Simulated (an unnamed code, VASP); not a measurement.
# As (black arsenene bilayer, AB): VASP beside the unnamed code, part 2 of 2

Wanted: the spread between two codes on one cell, functional and k mesh. Of the first pair: The structure shown is the start of the unnamed-code relaxation below; VASP solves that cell, so the two are compared at the walk's first step.

VASP 6.6.1 and the unnamed code.

So far: Starting point; the unnamed code: relaxation, PBE with D3(BJ); VASP: single point, PBE with D3(BJ), start cell, pair 1.

## 4. Differences

Known differences besides the potentials themselves: the unnamed code cuts the interaction across the vacuum, VASP repeats the sheet with a dipole correction (LDIPOL); the data sets hold 120 valence electrons in the unnamed code (on its default PAW (the set named soft_2) files) and 40 in VASP; the cutoff is 420 eV in the unnamed code and 400 eV in VASP. Total energies have different zeros and are not compared.

Forces (eV/Å; atoms numbered as in POSCAR):

```csv
atom,"unnamed code x, y, z","VASP x, y, z"
As1,"-1.579, 0.000, 0.670","-1.653, 0.000, 0.639"
As2,"1.611, 0.000, -0.700","1.673, 0.000, -0.741"
As3,"1.593, 0.000, -0.582","1.667, 0.000, -0.551"
As4,"-1.655, 0.000, 0.762","-1.719, 0.000, 0.804"
As5,"-1.593, 0.000, 0.582","-1.667, 0.000, 0.551"
As6,"1.655, 0.000, -0.762","1.719, 0.000, -0.804"
As7,"1.579, 0.000, -0.670","1.653, 0.000, -0.639"
As8,"-1.611, 0.000, 0.700","-1.673, 0.000, 0.741"
```

The forces differ by 45 meV/Å r.m.s., which is 4.3 % of the r.m.s. force of 1.048 eV/Å (both taken over all components). Where the cell holds vacuum, a pressure given here is an average over it and none of the material.

## 5. The unnamed code: relaxation, PBE with D3(BJ)

This run makes the geometry at which the two programs are then compared.

The structure compared here is the end of the unnamed-code relaxation.

This is the run of step 2 again, met here at its other cell.

## 6. VASP: single point, PBE with D3(BJ), relaxed cell, pair 2

The same cell, functional, mesh and smearing now go to VASP, with its own data sets.

INCAR reads:

```
SYSTEM = As
PREC = Accurate
ENCUT = 400
EDIFF = 1E-06
NELM = 120
ISMEAR = -1
SIGMA = 0.05
LREAL = .FALSE.
ALGO = Normal
GGA = PE
IVDW = 12
NBANDS = 28
LORBIT = 11
LWAVE = .FALSE.
LCHARG = .FALSE.
ISIF = 2
LDIPOL = .TRUE.
IDIPOL = 3
DIPOL = 0.5 0.5 0.5
LVHAR = .TRUE.
LASPH = .TRUE.
GGA_COMPAT = .FALSE.
NELMDL = -8
KPAR = 2
```

POSCAR reads:

```
As
1.0
    4.3920650875      0.0000000000      0.0000000000
    0.0000000000      3.7233778148      0.0000000000
    0.0000000000      0.0000000000     46.9599999997
As
8
Direct
    0.0574107831      0.0000000000      0.4167257239
    0.4397986657      0.5000000000      0.4167037362
    0.9395121189      0.0000000000      0.4683269847
    0.5578218470      0.5000000000      0.4683008835
    0.0604878811      0.5000000000      0.5316730153
    0.4421781530      0.0000000000      0.5316991165
    0.9425892169      0.5000000000      0.5832742761
    0.5602013343      0.0000000000      0.5832962638
```

KPOINTS reads:

```
Automatic mesh
0
Gamma
8 8 1
0 0 0
```

Potentials, in the order of the species: As (PBE family, release 64).

Started as:

```
$ mpirun -np 2 vasp_std
```

Numbers of over 12 decimals in the logs are rounded to 6 here.

Output:

```text
[... set-up lines as in an earlier step ...]
 entering main loop
       N       E                     dE             d eps       ncg     rms          rms(c)
DAV:   1     0.278813723377E+03    0.27881E+03   -0.10403E+04  1416   0.800E+02
DAV:   2     0.237709411724E+01   -0.27644E+03   -0.26849E+03  2172   0.164E+02
DAV:   3    -0.359307317042E+02   -0.38308E+02   -0.38113E+02  1724   0.696E+01
DAV:   4    -0.371497149592E+02   -0.12190E+01   -0.12136E+01  1856   0.153E+01
[...]
DAV:  23    -0.370101579179E+02   -0.30214E-05   -0.73813E-08  1108   0.531E-04    0.140E-04
DAV:  24    -0.370101593662E+02   -0.14483E-05   -0.20313E-08  1040   0.291E-04    0.762E-05
DAV:  25    -0.370101598798E+02   -0.51356E-06   -0.47170E-09   924   0.160E-04
   1 F= -.39664805E+02 E0= -.39662034E+02  d E =-.554136E-02
```

Parts of OUTCAR (step 6):

```text
 Edisp (eV)   -2.65464

  Total       0.25089     0.31011     0.39373     0.00000     0.00000    -0.00790
  in kB       0.52343     0.64698     0.82143     0.00000     0.00000    -0.01648
  external pressure =        0.66 kB  Pullay stress =        0.00 kB

 POSITION                                       TOTAL-FORCE (eV/Angst)
 -----------------------------------------------------------------------------------
      0.25215      0.00000     19.56944        -0.038776      0.000000     -0.044525
      1.93162      1.86169     19.56841         0.039637      0.000000     -0.045189
      4.12640      0.00000     21.99264         0.040521      0.000000      0.046957
      2.44999      1.86169     21.99141        -0.040258      0.000000      0.046537
      0.26567      1.86169     24.96736        -0.040521      0.000000     -0.046957
      1.94208      0.00000     24.96859         0.040258      0.000000     -0.046537
      4.13991      1.86169     27.39056         0.038776      0.000000      0.044525
      2.46044      0.00000     27.39159        -0.039637      0.000000      0.045189
 -----------------------------------------------------------------------------------
    total drift:                                0.000000      0.000000     -0.000000

  FREE ENERGIE OF THE ION-ELECTRON SYSTEM (eV)
  ---------------------------------------------------
  free  energy   TOTEN  =       -39.6648046512 eV

  energy  without entropy=      -39.6592632935  energy(sigma->0) =      -39.66203397

[... 1 part as in an earlier step ...]

[... 2 further parts left out ...]
[key lines of the parts left out:]
E-fermi :  -1.9920
```

## 7. Side by side

What differs besides the data sets and the points named for the pairs above, as far as they apply: the data sets hold 120 valence electrons in the unnamed code (on its default PAW (the set named soft_2) files) and 40 in VASP. Total energies have different zeros and are not compared.

Forces (eV/Å; atoms numbered as in POSCAR):

```csv
atom,"unnamed code x, y, z","VASP x, y, z"
As1,"0.001, 0.000, 0.000","-0.039, 0.000, -0.045"
As2,"0.000, 0.000, 0.000","0.040, 0.000, -0.045"
As3,"0.000, 0.000, 0.000","0.041, 0.000, 0.047"
As4,"0.000, 0.000, 0.000","-0.040, 0.000, 0.047"
As5,"0.000, 0.000, 0.000","-0.041, 0.000, -0.047"
As6,"0.000, 0.000, 0.000","0.040, 0.000, -0.047"
As7,"-0.001, 0.000, 0.000","0.039, 0.000, 0.045"
As8,"0.000, 0.000, 0.000","-0.040, 0.000, 0.045"
```

The forces differ by 35 meV/Å r.m.s., where the r.m.s. force is 0.000 eV/Å in the unnamed code and 0.035 eV/Å in VASP: the atoms lie near their places of rest in the unnamed code, so a percentage would say little (all taken over all components). Our record labels this cell a metal in VASP alone; each run is judged by its own test, so with a small gap or wide smearing the label says little about the levels. Where the cell holds vacuum, a pressure given here is an average over it and none of the material.

## 8. Results

| Property | Result |
| --- | --- |
| r.m.s. force difference (single point, PBE with D3(BJ), start cell, pair 1) | 4.3 % of the r.m.s. force |
| r.m.s. force difference (single point, PBE with D3(BJ), relaxed cell, pair 2) | 35 meV/Å |

The r.m.s. force difference is 35 meV/Å (single point, PBE with D3(BJ), relaxed cell, pair 2), beyond the 12 meV/Å picked in this series as the mark of a large difference. The data sets hold unlike numbers of valence electrons (120 in the unnamed code and 40 in VASP), so part of the differences may come from the potentials. What causes the difference of the single point, PBE with D3(BJ), start cell, pair 1 pair stays open here. What causes the difference of the single point, PBE with D3(BJ), relaxed cell, pair 2 pair stays open here. Such differences can come from data sets, numerical settings and the points named under the comparisons, not from the functional's error against experiment.

[Lines on the potential files, build, host, timing and source positions are cut from VASP's logs without a mark.]

[Logs are printed without paths, hosts, clocks, repeated set-up lines and the standing remarks that a program may print on its own settings, such as how far it seeks lower states.]

[Hosts, paths, dates, database ids (printed as entryN), source tags and the programs' standing remarks are cut or masked in the printed files.]

[VASP runs that did not converge can be left out without a line of their own.]
